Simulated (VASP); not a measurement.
PbO$_{2}$ (rutile) is relaxed at rising pressure, each step from the one before. Symmetry mostly holds the structure type, and other phases were not tried. The mesh and smearing differ at 20 and 30 GPa, which can leave a small step in the series.

Consider the following.

```cif
data_O4Pb2
_chemical_formula_sum 'Pb2 O4'
_space_group_name_H-M_alt 'P 1'
_space_group_IT_number 1
_cell_length_a 4.93711
_cell_length_b 4.93711
_cell_length_c 3.39385
_cell_angle_alpha 90.000
_cell_angle_beta 90.000
_cell_angle_gamma 90.000
loop_
_space_group_symop_operation_xyz
  'x, y, z'
loop_
_atom_site_label
_atom_site_type_symbol
_atom_site_fract_x
_atom_site_fract_y
_atom_site_fract_z
_atom_site_occupancy
Pb1 Pb 0.00000 0.00000 0.00000 1
Pb2 Pb 0.50000 0.50000 0.50000 1
O1 O 0.30734 0.30734 0.00000 1
O2 O 0.80734 0.19266 0.50000 1
O3 O 0.19266 0.80734 0.50000 1
O4 O 0.69266 0.69266 0.00000 1
```

Level of theory: LDA (Ceperley-Alder, Perdew-Zunger), VASP's LDA PAW potentials (set 64) (plane waves; VASP 6.6.1). Run with 620 eV cut-off, 5×5×7 Γ-centred mesh, Gaussian smearing of 0.050 eV (at 20 and 30 GPa: 7×7×9 mesh, first-order Methfessel-Paxton smearing of 0.1 eV), potentials Pb_d O.

```json
[
 {"P (GPa)": "0", "V (Å³/atom)": "13.79", "H − H(0) (eV/atom)": "0.000", "space group": "P4_2/mnm", "k-mesh": "5×5×7"},
 {"P (GPa)": "5", "V (Å³/atom)": "13.37", "H − H(0) (eV/atom)": "0.424", "space group": "P4_2/mnm", "k-mesh": "5×5×7"},
 {"P (GPa)": "10", "V (Å³/atom)": "[?]", "H − H(0) (eV/atom)": "[?]", "space group": "P4_2/mnm", "k-mesh": "5×5×7"},
 {"P (GPa)": "20", "V (Å³/atom)": "12.40", "H − H(0) (eV/atom)": "1.629", "space group": "P4_2/mnm", "k-mesh": "7×7×9"},
 {"P (GPa)": "30", "V (Å³/atom)": "11.93", "H − H(0) (eV/atom)": "2.389", "space group": "P4_2/mnm", "k-mesh": "7×7×9"},
 {"P (GPa)": "45", "V (Å³/atom)": "[?]", "H − H(0) (eV/atom)": "[?]", "space group": "P4_2/mnm", "k-mesh": "5×5×7"}
]
```

Question: Fill in the missing entries.

Answer: 
- 45, V (Å³/atom): 11.36
- 45, H − H(0) (eV/atom): 3.481
- 10, V (Å³/atom): 13.00
- 10, H − H(0) (eV/atom): 0.836

Pressures at which the relaxation failed are left out.

The compound is PbO2 in the rutile structure.
